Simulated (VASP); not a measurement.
## A VASP 6.6.1 single-point calculation on SrO

INCAR

```
LREAL = .FALSE.
LWAVE = .FALSE.
EDIFF = 0.0001
PREC = Accurate
NELM = 120
IBRION = -1
LCHARG = .FALSE.
SIGMA = 0.02
GGA = PE
ISMEAR = -1
LASPH = .TRUE.
ISYM = 3
NBANDS = 15
ENCUT = 520
NSW = 0
ISIF = 2
```

KPOINTS

```
KPOINTS created by Atomic Simulation Environment
0
Gamma
8 8 8
0 0 0
```

POSCAR

```
Sr O
 1.0000000000000000
     0.0000000000000000    2.5282944794000000    2.6083452348999998
     2.5282944794000000    0.0000000000000000    2.6083452348999998
     2.5282944794000000    2.5282944794000000    0.0000000000000000
 Sr  O
   1   1
Cartesian
  0.0000000000000000  0.0000000000000000  0.0000000000000000
  2.5282944794000004  2.5282944794000004  2.6083452349000003
```

The recommended PBE PAW datasets give the neutral cell 16 valence electrons.

Command

```
mpirun -np 1 vasp_std
```

Problem. How does this run end, and what does it give?

Solution. VASP stopped with an error.

OSZICAR

```
N       E                     dE             d eps       ncg     rms          rms(c)
DAV:   1     0.669323101484E+02    0.66932E+02   -0.85752E+03  1770   0.105E+03
DAV:   2    -0.111613445188E+02   -0.78094E+02   -0.71677E+02  2410   0.220E+02
DAV:   3    -0.141729737315E+02   -0.30116E+01   -0.29991E+01  2259   0.390E+01
DAV:   4    -0.142276352831E+02   -0.54662E-01   -0.54656E-01  2261   0.496E+00
DAV:   5    -0.142288352015E+02   -0.11999E-02   -0.11999E-02  2185   0.578E-01
```

Standard output (part)

```
POSCAR found type information on POSCAR SrO
 POSCAR found :  2 types and       2 ions
 LDA part: xc-table for (Slater+PW92), standard interpolation
 POSCAR, INCAR and KPOINTS ok, starting setup
 WAVECAR not read
 entering main loop
|                     _     ____    _    _    _____     _                     |
|                    | |   | |_) | | |  | | | |  __    | |                    |
|                    |_|   |  _ <  | |  | | | | |_ |   |_|                    |
|                     _    | |_) | | |__| | | |__| |    _                     |
|     internal error in CHECK_FULL_KPOINTS: KPOINTS_FULL not properly         |
|     initialised                                                             |
|     If you are not a developer, you should not encounter this problem.      |
|     Please submit a bug report.                                             |
```

Cost: the VASP run behind this (2 atoms in its input) lasted 9.3 s of wall time on one MPI rank of Intel Xeon Platinum 8488C. The host was shared with other jobs.
